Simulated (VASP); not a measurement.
Data:

```
MnAs
1.0
    1.66705    -2.88741     0.00000
    1.66705     2.88741     0.00000
    0.00000     0.00000     5.39273
Mn As
2 2
Direct
  0.00000   0.00000   0.50000
  0.00000   0.00000   0.00000
  0.33333   0.66667   0.25000
  0.66667   0.33333   0.75000
```
Starting moments (μB, in the order of the record's atoms Mn Mn As As): 1.8 1.8 -0.1 -0.1.

Level of theory: LDA (Ceperley-Alder, Perdew-Zunger), VASP's LDA PAW potentials (set 64) (plane waves; VASP). Numerical set-up: 500 eV cut-off, 11×11×6 Γ-centred mesh, first-order Methfessel-Paxton smearing of 0.10 eV, potentials Mn_pv As.

Energy and stress use the plane-wave basis of the starting cell.

Task: The ions, cell shape and volume at an external pressure of 20.0 GPa are relaxed. Give the cell that the relaxation ends in.

Result: 
```
MnAs
1.0
    1.60205    -2.77482     0.00000
    1.60205     2.77482     0.00000
    0.00000     0.00000     5.47496
Mn As
2 2
Direct
  0.00000   0.00000   0.50000
  0.00000   0.00000   0.00000
  0.33333   0.66667   0.25000
  0.66667   0.33333   0.75000
```
Space group P6_3/mmc (194), at a tolerance of 0.03 Å. The cell ends with 1.55 μB, on the sites 0.81 0.81 -0.04 -0.04 μB.

Task: How do energy and volume change from the first to the last step?

Result: The energy (σ→0) changes by +66.5 meV/atom and the volume by -6.2 %, in 7 ionic steps.

The compound is MnAs in the NiAs type structure. This run relaxes it under an external pressure of 20 GPa. Symmetry was kept, so distortions that lower it aren't found.
